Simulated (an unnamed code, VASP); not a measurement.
## VInS3: VASP beside the unnamed code

Aim: how closely do two programs agree when they are given the same cell, functional and k mesh? The cell is generated by rule, not measured, and may not be a known phase. The cell is taken from a series of runs on this material, whose earlier steps may have relaxed, scaled, displaced or heated it; both programs get it as it stands.

Program: the unnamed code. Level of theory: plane waves, with VASP 6.6.1 beside it; PBEsol. Results are calculated unless marked as measured.

The structure was built from a prototype and need not be the compound's stable phase.

### 1. Starting point

Symmetry: I4/mcm, No. 140, tetragonal system. Conventional cell: a = 6.476 Å, b = 6.476 Å, c = 9.158 Å, α = 90.00°, β = 90.00°, γ = 90.00°. In has 12 S at 3.24 Å nearest. V has 6 S at 2.25 to 2.33 Å nearest. Nearest to S lie 2 V at 2.29 Å and 4 In at 3.24 Å. Nearest to S lie 2 V at 2.25 to 2.33 Å and 4 In at 3.24 Å. Farther neighbours and most contacts between anions are not listed.

### 2. VASP: relaxation of cell and atoms, PBEsol

The relaxed volume is the usual yardstick between codes: in a stiff, nearly cubic crystal its relative difference is about their pressure difference at one cell divided by the bulk modulus.

Lines of VASP's logs that name or quote its potential files are left out.

INCAR

```
SYSTEM = VInS3
PREC = Accurate
ENCUT = 500
EDIFF = 1E-07
NELM = 120
ISMEAR = 1
SIGMA = 0.2
LREAL = .FALSE.
ALGO = Normal
GGA = PS
NBANDS = 54
LASPH = .TRUE.
LORBIT = 11
LWAVE = .FALSE.
LCHARG = .FALSE.
ISIF = 3
IBRION = 2
NSW = 80
EDIFFG = -0.005
GGA_COMPAT = .FALSE.
NELMIN = 4
KPAR = 2
```

POSCAR

```
VInS3
1.0
    4.5791570000      4.5791570000      0.0000000000
    4.5791570000      0.0000000000      4.5791570000
    4.5791570000      0.0000000000     -4.5791570000
In V S
2 2 6
Direct
    0.0000000000      0.0000000000      0.0000000000
    0.0000000000      0.5000000000      0.5000000000
    0.4999998908      0.2500000546      0.7499999454
    0.4999998908      0.7499999454      0.2500000546
    0.4999998908      0.0000000000      0.0000000000
    0.4999998908      0.5000000000      0.5000000000
    0.9912647677      0.5043675069      0.0043676161
    0.0087352323      0.9956323839      0.4956322747
    0.4999998908      0.0043677253      0.5043676161
    0.4999998908      0.4956323839      0.9956324931
```

KPOINTS

```
Automatic mesh
0
Gamma
8 8 8
0 0 0
```

PAW data sets: In_d, V_sv and S (PBE family, release 64).

Command:

```bash
mpirun -np 2 vasp_std
```

Numbers of over 12 decimals in the logs are rounded to 6 here.

The program printed:

```text
[banner, memory and clock lines left out]
running    2 mpi-ranks, on    1 nodes
 distrk:  each k-point on    1 cores,    2 groups
 distr:  one band on    1 cores,    1 groups

 POSCAR found type information on POSCAR InV S
 POSCAR found :  3 types and      10 ions
|                                                                             |
|               ----> ADVICE to this user running VASP <----                  |
|                                                                             |
|     You enforced a specific xc type in the INCAR file but a different       |
|     [... a line on the potential file left out ...]
|     I HOPE YOU KNOW WHAT YOU ARE DOING!                                     |
|                                                                             |

 LDA part: xc-table for (Slater+PW92), standard interpolation
 POSCAR, INCAR and KPOINTS ok, starting setup
 FFT: planning ... GRIDC
 FFT: planning ... GRID_SOFT
 FFT: planning ... GRID
 WAVECAR not read
 entering main loop
       N       E                     dE             d eps       ncg     rms          rms(c)
DAV:   1     0.106609661004E+04    0.10661E+04   -0.41840E+04  6810   0.175E+03
DAV:   2     0.103526840534E+03   -0.96257E+03   -0.93752E+03  6398   0.514E+02
DAV:   3    -0.531527539568E+02   -0.15668E+03   -0.14680E+03  8492   0.190E+02
DAV:   4    -0.658021581634E+02   -0.12649E+02   -0.12449E+02  8112   0.518E+01
DAV:   5    -0.663936313591E+02   -0.59147E+00   -0.58990E+00  9486   0.119E+01    0.374E+01
DAV:   6    -0.894085505078E+02   -0.23015E+02   -0.33438E+02  8142   0.605E+01    0.628E+01
DAV:   7    -0.571322926648E+02    0.32276E+02   -0.15513E+02  7282   0.864E+01    0.197E+01
DAV:   8    -0.557800022195E+02    0.13523E+01   -0.14347E+01  7488   0.153E+01    0.596E+00
DAV:   9    -0.555656184781E+02    0.21438E+00   -0.15000E+00  8866   0.557E+00    0.288E+00
DAV:  10    -0.555668131568E+02   -0.11947E-02   -0.34602E-01  7812   0.284E+00    0.234E+00
DAV:  11    -0.555262423747E+02    0.40571E-01   -0.12470E-01  7410   0.193E+00    0.748E-01
DAV:  12    -0.555329436903E+02   -0.67013E-02   -0.14391E-02  7866   0.769E-01    0.895E-01
DAV:  13    -0.555267577583E+02    0.61859E-02   -0.23095E-02  7758   0.736E-01    0.212E-01
DAV:  14    -0.555266480485E+02    0.10971E-03   -0.11713E-03  7728   0.216E-01    0.832E-02
DAV:  15    -0.555266418541E+02    0.61944E-05   -0.79306E-05  9446   0.376E-02    0.673E-02
DAV:  16    -0.555266362190E+02    0.56351E-05   -0.14084E-05  8956   0.213E-02    0.488E-02
DAV:  17    -0.555266344097E+02    0.18093E-05   -0.14932E-05  9044   0.231E-02    0.227E-02
DAV:  18    -0.555266340672E+02    0.34256E-06   -0.27501E-06  8384   0.120E-02    0.115E-02
DAV:  19    -0.555266337756E+02    0.29159E-06   -0.48906E-07  5738   0.369E-03    0.517E-03
DAV:  20    -0.555266338532E+02   -0.77669E-07   -0.22859E-07  4768   0.260E-03
   1 F= -.55526634E+02 E0= -.55531543E+02  d E =-.555266E+02
[...]
2 F= -.55526876E+02 E0= -.55531669E+02  d E =-.241714E-03
[...]
3 F= -.55526882E+02 E0= -.55531692E+02  d E =-.248291E-03
[...]
4 F= -.55527003E+02 E0= -.55531651E+02  d E =-.120526E-03
[...]
5 F= -.55527218E+02 E0= -.55531372E+02  d E =-.335744E-03
[...]
6 F= -.55527133E+02 E0= -.55530300E+02  d E =-.251006E-03
 curvature:  23.28 expect dE= 0.306E-02 dE for cont linesearch  0.455E-03
 ZBRENT: bracketing found
 ZBRENT: interpolating
 opt :   6.2118  next Energy=   -55.527262 (dE=-0.380E-03)
 bond charge predicted
       N       E                     dE             d eps       ncg     rms          rms(c)
DAV:   1    -0.555277343434E+02   -0.60123E-03   -0.13334E-01  6484   0.171E+00    0.418E-01
DAV:   2    -0.555336387163E+02   -0.59044E-02   -0.36956E-02  7618   0.115E+00    0.831E-01
DAV:   3    -0.555273637970E+02    0.62749E-02   -0.19688E-02  7062   0.825E-01    0.124E-01
DAV:   4    -0.555272828629E+02    0.80934E-04   -0.93046E-04  8032   0.175E-01    0.688E-02
DAV:   5    -0.555272626201E+02    0.20243E-04   -0.11707E-04  8580   0.562E-02    0.311E-02
DAV:   6    -0.555272554972E+02    0.71229E-05   -0.27174E-05  9268   0.364E-02    0.743E-03
DAV:   7    -0.555272549400E+02    0.55715E-06   -0.37881E-06  7052   0.101E-02    0.631E-03
DAV:   8    -0.555272548317E+02    0.10835E-06   -0.17160E-07  4648   0.257E-03    0.414E-03
DAV:   9    -0.555272545491E+02    0.28258E-06   -0.19785E-07  4704   0.225E-03    0.116E-03
DAV:  10    -0.555272545305E+02    0.18561E-07   -0.51325E-08  3786   0.155E-03
   7 F= -.55527255E+02 E0= -.55531011E+02  d E =-.372387E-03
 curvature:  -2.28 expect dE=-0.278E-04 dE for cont linesearch -0.332E-06
 trial: gam= 0.25009 g(F)=  0.361E-07 g(S)=  0.122E-04 ort =-0.502E-05 (trialstep = 0.202E+01)
 search vector abs. value=  0.205E-04
 reached required accuracy - stopping structural energy minimisation
```

From OUTCAR (step 2):

```text
ion  position               nearest neighbor table
   1  0.000  0.000  0.000-   5 3.24   6 3.24   6 3.24   5 3.24   7 3.24   8 3.24  10 3.24   9 3.24
                             9 3.24  10 3.24   8 3.24   7 3.24
   2  0.000  0.500  0.500-   6 3.24   5 3.24   5 3.24   6 3.24   9 3.24  10 3.24   8 3.24   7 3.24
                             7 3.24   8 3.24  10 3.24   9 3.24
   3  0.500  0.250  0.750-   9 2.25  10 2.25   6 2.29   5 2.29   7 2.33   8 2.33
   4  0.500  0.750  0.250-   8 2.25   7 2.25   6 2.29   5 2.29  10 2.33   9 2.33
   5  0.500  0.000  0.000-   3 2.29   4 2.29   1 3.24   2 3.24   2 3.24   1 3.24
   6  0.500  0.500  0.500-   3 2.29   4 2.29   2 3.24   1 3.24   1 3.24   2 3.24
   7  0.991  0.504  0.004-   4 2.25   3 2.33   1 3.24   2 3.24   2 3.24   1 3.24
   8  0.009  0.996  0.496-   4 2.25   3 2.33   1 3.24   2 3.24   2 3.24   1 3.24
   9  0.500  0.004  0.504-   3 2.25   4 2.33   2 3.24   1 3.24   1 3.24   2 3.24
  10  0.500  0.496  0.996-   3 2.25   4 2.33   2 3.24   1 3.24   1 3.24   2 3.24

  LATTYP: Found a face centered cubic cell.
 ALAT       =     9.1583140000

 Subroutine GETGRP returns: Found 16 space group operations
 (whereof  8 operations were pure point group operations)

The static configuration has the point symmetry D_4 .
 The point group associated with its full space group is D_4h.

 Found     59 irreducible k-points:

   k-points           NKPTS =     59   k-points in BZ     NKDIM =     59   number of bands    NBANDS=     54

   dimension x,y,z NGX =    48 NGY =   48 NGZ =   48
   dimension x,y,z NGXF=    96 NGYF=   96 NGZF=   96

   ENCUT  =  500.0 eV  36.75 Ry    6.06 a.u.  11.81 11.81 11.81*2*pi/ulx,y,z

   NELECT =      88.0000    total number of electrons

 k-points in reciprocal lattice and weights: Automatic mesh
   0.00000000  0.00000000  0.00000000       0.002
   0.12500000  0.00000000  0.00000000       0.008
   0.00000000 -0.12500000  0.12500000       0.004
   0.25000000  0.00000000  0.00000000       0.008
   0.00000000 -0.25000000  0.25000000       0.004
   0.37500000  0.00000000  0.00000000       0.008
   0.00000000 -0.37500000  0.37500000       0.004
   0.50000000  0.00000000  0.00000000       0.004
   0.00000000  0.50000000  0.50000000       0.002
[...]
-0.25000000  0.25000000  0.25000000       0.008
   0.50000000  0.25000000 -0.25000000       0.004

 average (electrostatic) potential at core
       1 -94.0746       2 -94.0746       3 -74.8856       4 -74.8856       5 -85.1802
       6 -85.1803       7 -85.1907       8 -85.1907       9 -85.1907      10 -85.1907

 E-fermi :   6.2624

 k-point     1 :       0.0000    0.0000    0.0000
  band No.  band energies     occupation
    ...
     40       5.3222      2.00000
     41       5.3222      2.00000
     42       5.6364      2.00009
     43       5.6364      2.00009
     44       5.6403      2.00010
     45       6.5694     -0.05213
     46       6.5694     -0.05213
     47       6.5761     -0.04901
     48       6.7898     -0.00123
     49       6.7960     -0.00106
    ...

 k-point     2 :       0.1250    0.0000    0.0000
  band No.  band energies     occupation
    ...
     42       5.3825      2.00000
     43       6.0472      2.06262
     44       6.0802      2.02641
     45       6.2925      0.74821
     46       6.3181      0.54827
     47       6.5690     -0.05228
     48       6.8011     -0.00093
     49       7.0682     -0.00000
     50       7.0703     -0.00000
     51       7.1177     -0.00000
    ...

 k-point     3 :       0.0000   -0.1250    0.1250
  band No.  band energies     occupation
    ...
     42       5.3804      2.00000
     43       6.0818      2.02382
     44       6.0818      2.02382
     45       6.2874      0.78971
     46       6.2874      0.78971
     47       6.5758     -0.04914
     48       6.7964     -0.00105
     49       7.0726     -0.00000
     50       7.0726     -0.00000
     51       7.1140     -0.00000
    ...

  Total        0.0307799      0.0307799      0.0250858     -0.0000000      0.0000000     -0.0000000
  in kB        0.2566914      0.2566914      0.2092050     -0.0000000      0.0000000     -0.0000000
  external PRESSURE =       0.2408626 kB  Pullay stress =       0.0000000 kB

  energy-cutoff  :      500.00
  volume of cell :      192.12
      direct lattice vectors                 reciprocal lattice vectors
     4.579475686  4.579475686 -0.000000000    -0.000000000  0.218365610  0.000000000
     4.579475686 -0.000000000  4.580418586     0.109182805 -0.109182805  0.109160329
     4.579475686  0.000000000 -4.580418586     0.109182805 -0.109182805 -0.109160329

 POSITION                                       TOTAL-FORCE (eV/Angst)
 -----------------------------------------------------------------------------------
      0.00000      0.00000     -0.00000         0.000000      0.000000      0.000000
      4.57948      0.00000      0.00000         0.000000     -0.000000     -0.000000
      6.86921      2.28974     -2.29021         0.000000     -0.000000      0.000000
      6.86921      2.28974      2.29021        -0.000000     -0.000000     -0.000000
      2.28974      2.28974     -0.00000         0.000000      0.000000     -0.000000
      6.86921      2.28974      0.00000        -0.000000      0.000000     -0.000000
      6.86921      4.54963      2.29021        -0.000000      0.000433     -0.000000
      6.86921      0.02984      2.29021         0.000000     -0.000433     -0.000000
      4.60932      2.28974     -2.29021        -0.000433     -0.000000     -0.000000
      9.12911      2.28974     -2.29021         0.000433      0.000000     -0.000000
 -----------------------------------------------------------------------------------
    total drift:                                0.003210      0.003210      0.000000

  FREE ENERGIE OF THE ION-ELECTRON SYSTEM (eV)
  ---------------------------------------------------
  free  energy   TOTEN  =       -55.5272545305 eV

  energy  without entropy=      -55.5385243262  energy(sigma->0) =      -55.53101113

 reached required accuracy - stopping structural energy minimisation

 total charge
# of ion       s       p       d       tot
------------------------------------------
    1        1.091   0.216   9.864  11.172
    2        1.091   0.216   9.864  11.172
    3        2.261   6.266   3.073  11.600
    4        2.261   6.266   3.073  11.600
    5        1.353   2.330   0.000   3.683
    6        1.353   2.330   0.000   3.683
    7        1.353   2.330   0.000   3.683
    8        1.353   2.330   0.000   3.683
    9        1.353   2.330   0.000   3.683
   10        1.353   2.330   0.000   3.683
--------------------------------------------------
tot         14.823  26.946  25.874  67.643

[... 3 further parts left out ...]
```

This run has no spin polarisation, so a moment on V, if there is one, isn't seen. The run keeps the 16 symmetry operations of its start, so it cannot find a distortion of lower symmetry.

(Part 1 of 2 ends here.)

[Lines on the potential files, build, host, timing and source positions are cut from VASP's logs without a mark.]

[Logs are printed without paths, hosts, clocks, repeated set-up lines and the standing remarks that a program may print on its own settings, such as how far it seeks lower states.]

[Hosts, paths, dates, database ids (printed as entryN), source tags and the programs' standing remarks are cut or masked in the printed files.]

[VASP runs that did not converge can be left out without a line of their own.]
